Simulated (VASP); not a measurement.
These are LDA (Ceperley-Alder, Perdew-Zunger), VASP's LDA PAW potentials (set 64) (plane waves; VASP) values and carry that method's errors.

VASP input:

### POSCAR
```
InAs
1
    0.0000000000     2.7591539601     2.7591539601
    2.7591539601     0.0000000000     2.7591539601
    2.7591539601     2.7591539601    -0.0000000000
In As
1 1
Direct
  0.0000000000   0.0000000000   0.0000000000
  0.2500000000   0.2500000000   0.2500000000
```

**KPOINTS**
```
Automatic mesh
0
Gamma
8 8 8
0 0 0
```

**INCAR**
```
ENCUT = 500   ! plane-wave cut-off (eV)
ALGO = Normal   ! blocked Davidson
EDIFF = 1E-6
EDIFFG = -0.02   ! ionic stop
ISIF = 3   ! ions, shape and volume
LWAVE = .FALSE.
SIGMA = 0.05   ! width (eV)
IBRION = 2
SYSTEM = InAs
LREAL = .FALSE.
LMAXMIX = 4   ! l cut-off of mixed one-centre charges
ISMEAR = 0   ! Gaussian
NELM = 100   ! most electronic steps
PREC = Accurate
LASPH = .TRUE.   ! aspherical one-centre terms
LCHARG = .FALSE.
PSTRESS = 300   ! kbar
NSW = 40
```

POTCAR, in this order: In_d As (LDA.64 set). Program: vasp_std.

The resulting files:

OSZICAR:
```
       N       E                     dE             d eps       ncg     rms          rms(c)
DAV:   1     0.115484562157E+03    0.11548E+03   -0.85251E+03   754   0.160E+03
DAV:   2    -0.509154237275E+00   -0.11599E+03   -0.11204E+03   784   0.331E+02
DAV:   3    -0.837166788306E+01   -0.78625E+01   -0.78185E+01   984   0.922E+01
DAV:   4    -0.856128014513E+01   -0.18961E+00   -0.18954E+00   860   0.152E+01
DAV:   5    -0.856859359372E+01   -0.73134E-02   -0.73133E-02  1091   0.262E+00    0.757E+00
DAV:   6    -0.817254252918E+01    0.39605E+00   -0.50144E-01  1070   0.172E+01    0.404E+00
DAV:   7    -0.809313060950E+01    0.79412E-01   -0.26204E-01  1031   0.642E+00    0.713E-01
DAV:   8    -0.808939445061E+01    0.37362E-02   -0.26935E-02   944   0.253E+00    0.555E-01
DAV:   9    -0.808905761069E+01    0.33684E-03   -0.14345E-03   852   0.336E-01    0.360E-01
DAV:  10    -0.808898724569E+01    0.70365E-04   -0.40290E-04  1040   0.557E-01    0.128E-01
DAV:  11    -0.808896229766E+01    0.24948E-04   -0.18819E-04  1158   0.324E-01    0.592E-02
DAV:  12    -0.808895591404E+01    0.63836E-05   -0.25018E-05   960   0.803E-02    0.121E-02
DAV:  13    -0.808895619112E+01   -0.27708E-06   -0.25459E-06   727   0.135E-02
   1 F= -.22269302E+00 E0= -.22269302E+00  d E =-.222693E+00
```

OUTCAR:
```
------------------------ aborting loop because EDIFF is reached ----------------------------------------
  FORCE on cell =-STRESS in cart. coord.  units (eV):
  Direction    XX          YY          ZZ          XY          YZ          ZX
  --------------------------------------------------------------------------------------
  Total        7.8393927      7.8393927      7.8393927      0.0000000      0.0000000      0.0000000
  in kB      298.9752259    298.9752259    298.9752259      0.0000000      0.0000000      0.0000000
  external PRESSURE =      -1.0247741 kB  Pullay stress =     300.0000000 kB
  volume of cell :       42.01
      direct lattice vectors                 reciprocal lattice vectors
     0.000000000  2.759153960  2.759153960    -0.181214969  0.181214969  0.181214969
     2.759153960  0.000000000  2.759153960     0.181214969 -0.181214969  0.181214969
     2.759153960  2.759153960  0.000000000     0.181214969  0.181214969 -0.181214969
  FREE ENERGIE OF THE ION-ELECTRON SYSTEM (eV)
  ---------------------------------------------------
  free  energy   TOTEN  =        -8.0889561911 eV

  energy  without entropy=       -8.0889561911  energy(sigma->0) =       -8.08895619
  enthalpy is  TOTEN    =        -0.2226930183 eV   P V=        7.8662631728

 reached required accuracy - stopping structural energy minimisation
```
(Selected blocks of OUTCAR.)

The compound is InAs in the zinc blende structure. It was relaxed first under an external pressure of 30 GPa. Real InAs leaves zinc blende for denser phases well below this pressure, so the cell is a hypothetical one, held in zinc blende by its symmetry.
